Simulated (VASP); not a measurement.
All values below come from PBE GGA, VASP's PBE PAW potentials (set 64) (plane waves; VASP).

VASP ran on this input.

**POSCAR**
```
Nb(111) slab
1.0
  4.6790822083   0.0000000000   0.0000000000
 -2.3395406028   4.0522037710   0.0000000000
  0.0000000000   0.0000000000  30.3209566212
Nb
16
direct
  0.0000000000   0.0000000000   0.2726271835
  0.6666670000   0.3333330000   0.2960989813
  0.3333330000   0.6666670000   0.3215370169
  0.0000000000   0.0000000000   0.3584696891
  0.6666670000   0.3333330000   0.3875705686
  0.3333330000   0.6666670000   0.4194925213
  0.0000000000   0.0000000000   0.4516051679
  0.6666670000   0.3333330000   0.4827309104
  0.3333330000   0.6666670000   0.5172690896
  0.0000000000   0.0000000000   0.5483948321
  0.6666670000   0.3333330000   0.5805074787
  0.3333330000   0.6666670000   0.6124294314
  0.0000000000   0.0000000000   0.6415303109
  0.6666670000   0.3333330000   0.6784629831
  0.3333330000   0.6666670000   0.7039010187
  0.0000000000   0.0000000000   0.7273728165
```

INCAR:
```
SYSTEM = Nb(111) slab
PREC = Normal
ENCUT = 400
EDIFF = 1E-6
NELM = 100
ALGO = Normal
LREAL = .FALSE.
LASPH = .TRUE.
ISMEAR = 1
SIGMA = 0.1
GGA = PE
LMAXMIX = 4
LWAVE = .FALSE.
LCHARG = .FALSE.
NELMIN = 4
LDIPOL = .TRUE.
IDIPOL = 3
DIPOL = 0.5 0.5 0.5
LVHAR = .TRUE.
LORBIT = 11
```

**KPOINTS**
```
Automatic
0
gamma
  7 7 1
0 0 0
```

POTCAR, in this order: Nb_sv (PBE.64 set). Program: vasp_std. Read from the step before: WAVECAR.

The run wrote:

**OUTCAR**
```
 ion  position               nearest neighbor table
   1  0.000  0.000  0.273-   4 2.60   2 2.79   2 2.79   2 2.79
   2  0.667  0.333  0.296-   5 2.77   1 2.79   1 2.79   1 2.79   3 2.81   3 2.81   3 2.81
   3  0.333  0.667  0.322-   2 2.81   2 2.81   2 2.81   4 2.92   4 2.92   4 2.92   6 2.97
   4  0.000  0.000  0.358-   1 2.60   7 2.82   5 2.84   5 2.84   5 2.84   3 2.92   3 2.92   3 2.92
  LATTYP: Found a hexagonal cell.
 ALAT       =     4.6790822083
 C/A-ratio  =     6.4801076945
 Subroutine PRICEL returns:
 Original cell was already a primitive cell.
 Subroutine GETGRP returns: Found 12 space group operations
The static configuration has the point symmetry D_3d.
The dynamic configuration has the point symmetry D_3d.
 Subroutine INISYM returns: Found 12 space group operations
 Subroutine IBZKPT returns following result:
 Found      8 irreducible k-points:

 Following reciprocal coordinates:
            Coordinates               Weight
  0.000000  0.000000  0.000000      1.000000
  0.142857  0.000000  0.000000      6.000000
  0.285714  0.000000  0.000000      6.000000
  0.428571  0.000000  0.000000      6.000000
  0.142857  0.142857  0.000000      6.000000
  0.285714  0.142857  0.000000     12.000000
  0.428571  0.142857  0.000000      6.000000
  0.285714  0.285714  0.000000      6.000000
   k-points           NKPTS =      8   k-points in BZ     NKDIM =      8   number of bands    NBANDS=    124
   number of dos      NEDOS =    301   number of ions     NIONS =     16
   total plane-waves  NPLWV =  86400
   dimension x,y,z NGX =    24 NGY =   24 NGZ =  150
   dimension x,y,z NGXF=    48 NGYF=   48 NGZF=  300
   ions per type =              16
   PREC   = normal    normal or accurate (medium, high low for compatibility)
   ISTART =      1    job   : 0-new  1-cont  2-samecut
   ICHARG =      0    charge: 1-file 2-atom 10-const
   ISPIN  =      1    spin polarized calculation?
   LNONCOLLINEAR =      F non collinear calculations
   LSORBIT =      F    spin-orbit coupling
   INIWAV =      1    electr: 0-lowe 1-rand  2-diag
...
```

File OSZICAR:
```
       N       E                     dE             d eps       ncg     rms          rms(c)
DAV:   1    -0.157757052423E+03   -0.15776E+03   -0.75716E-04  3432   0.121E-01    0.973E-02
DAV:   2    -0.157780274295E+03   -0.23222E-01   -0.48191E-02  3384   0.102E+00    0.743E-01
DAV:   3    -0.157756486251E+03    0.23788E-01   -0.34527E-02  3208   0.960E-01    0.457E-02
DAV:   4    -0.157756635486E+03   -0.14923E-03   -0.18396E-03  2832   0.102E-01    0.938E-03
DAV:   5    -0.157756648491E+03   -0.13006E-04   -0.14676E-04  2880   0.381E-02    0.693E-03
DAV:   6    -0.157756648327E+03    0.16466E-06   -0.14347E-05  2520   0.161E-02    0.363E-03
DAV:   7    -0.157756648347E+03   -0.20911E-07   -0.10211E-06  1488   0.475E-03
   1 F= -.15775665E+03 E0= -.15776057E+03  d E =0.117743E-01
```

**OUTCAR**
```
------------------------ aborting loop because EDIFF is reached ----------------------------------------
  FORCE on cell =-STRESS in cart. coord.  units (eV):
  Direction    XX          YY          ZZ          XY          YZ          ZX
  --------------------------------------------------------------------------------------
  Total       -6.0328405     -6.0328397     -4.1851151     -0.0000007      0.0000000     -0.0000000
  in kB      -16.8127044    -16.8127020    -11.6633453     -0.0000021      0.0000000     -0.0000000
  external PRESSURE =     -15.0962506 kB  Pullay stress =       0.0000000 kB
  volume of cell :      574.90
      direct lattice vectors                 reciprocal lattice vectors
     4.679082208  0.000000000  0.000000000     0.213717126  0.123389622  0.000000000
    -2.339540603  4.052203771  0.000000000     0.000000000  0.246779298  0.000000000
     0.000000000  0.000000000 30.320956621     0.000000000  0.000000000  0.032980490
 POSITION                                       TOTAL-FORCE (eV/Angst)
 -----------------------------------------------------------------------------------
      0.00000      0.00000      8.26632         0.000000      0.000000      0.082417
      2.33954      1.35073      8.97800        -0.000000      0.000000     -0.194073
     -0.00000      2.70147      9.74931        -0.000000      0.000000      0.221128
      0.00000      0.00000     10.86914         0.000000      0.000000      0.054838
      2.33954      1.35073     11.75151        -0.000000      0.000000      0.083631
     -0.00000      2.70147     12.71941         0.000000      0.000000      0.063208
      0.00000      0.00000     13.69310         0.000000     -0.000000      0.047591
      2.33954      1.35073     14.63686        -0.000000      0.000000      0.008646
     -0.00000      2.70147     15.68409        -0.000000     -0.000000     -0.008646
      0.00000      0.00000     16.62786         0.000000      0.000000     -0.047591
      2.33954      1.35073     17.60154         0.000000     -0.000000     -0.063208
     -0.00000      2.70147     18.56945        -0.000000     -0.000000     -0.083631
      0.00000      0.00000     19.45181         0.000000      0.000000     -0.054838
      2.33954      1.35073     20.57165        -0.000000     -0.000000     -0.221128
     -0.00000      2.70147     21.34295         0.000000     -0.000000      0.194073
      0.00000      0.00000     22.05464         0.000000     -0.000000     -0.082417
 -----------------------------------------------------------------------------------
    total drift:                                0.000000      0.000000      0.000000
  FREE ENERGIE OF THE ION-ELECTRON SYSTEM (eV)
  ---------------------------------------------------
  free  energy   TOTEN  =      -157.7566483474 eV

  energy  without entropy=     -157.7684226763  energy(sigma->0) =     -157.76057312

 total charge

# of ion       s       p       d       tot
------------------------------------------
    1        2.229   5.922   2.642  10.792
    2        2.235   5.960   2.628  10.823
    3        2.214   6.004   2.448  10.666
    4        2.220   6.007   2.545  10.772
    5        2.219   5.994   2.540  10.753
    6        2.218   6.002   2.459  10.679
    7        2.215   5.993   2.518  10.727
    8        2.213   5.995   2.484  10.693
    9        2.213   5.995   2.484  10.693
   10        2.215   5.993   2.518  10.727
   11        2.218   6.002   2.459  10.679
   12        2.219   5.994   2.540  10.753
   13        2.220   6.007   2.545  10.772
   14        2.214   6.004   2.448  10.666
   15        2.235   5.960   2.628  10.823
   16        2.229   5.922   2.642  10.792
--------------------------------------------------
tot         35.526  95.753  40.530 171.809
```
(Selected blocks of OUTCAR.)

**OUTCAR**
```
 val. band max:        3.8041872768   @ k =   0.2857   0.1429   0.0000

 cond. band min:       3.8316608599   @ k =   0.4286   0.0000   0.0000


 Fermi energy:         3.8169746806

 k-point     1 :       0.0000    0.0000    0.0000
  band No.  band energies     occupation
      1     -50.7960      2.00000
      2     -50.7959      2.00000
      3     -50.6330      2.00000
      4     -50.6325      2.00000
      5     -50.5433      2.00000
      6     -50.4983      2.00000
      7     -50.4131      2.00000
      8     -50.3413      2.00000
      9     -50.3396      2.00000
     10     -50.3361      2.00000
     11     -50.3276      2.00000
     12     -50.3217      2.00000
     13     -50.2544      2.00000
     14     -50.2211      2.00000
     15     -50.1752      2.00000
     16     -50.1621      2.00000
     17     -27.2600      2.00000
     18     -27.2510      2.00000
     19     -27.0620      2.00000
     20     -27.0620      2.00000
     21     -27.0619      2.00000
     22     -27.0619      2.00000
     23     -26.9605      2.00000
     24     -26.9605      2.00000
     25     -26.9603      2.00000
     26     -26.9603      2.00000
     27     -26.9005      2.00000
     28     -26.8409      2.00000
     29     -26.8225      2.00000
     30     -26.8225      2.00000
     31     -26.8049      2.00000
     32     -26.8049      2.00000
     33     -26.8024      2.00000
     34     -26.7923      2.00000
     35     -26.7923      2.00000
     36     -26.7197      2.00000
     37     -26.7031      2.00000
     38     -26.7030      2.00000
     39     -26.6558      2.00000
     40     -26.6216      2.00000
     41     -26.5920      2.00000
     42     -26.5920      2.00000
     43     -26.5208      2.00000
     44     -26.4465      2.00000
     45     -26.4464      2.00000
     46     -26.3994      2.00000
     47     -26.3897      2.00000
     48     -26.3137      2.00000
     49     -26.2153      2.00000
     50     -26.2152      2.00000
     51     -26.1336      2.00000
...
```

The run did not end as a converged relaxation.

The cell is a thin slab with vacuum, built from Nb (bcc): (111) face.
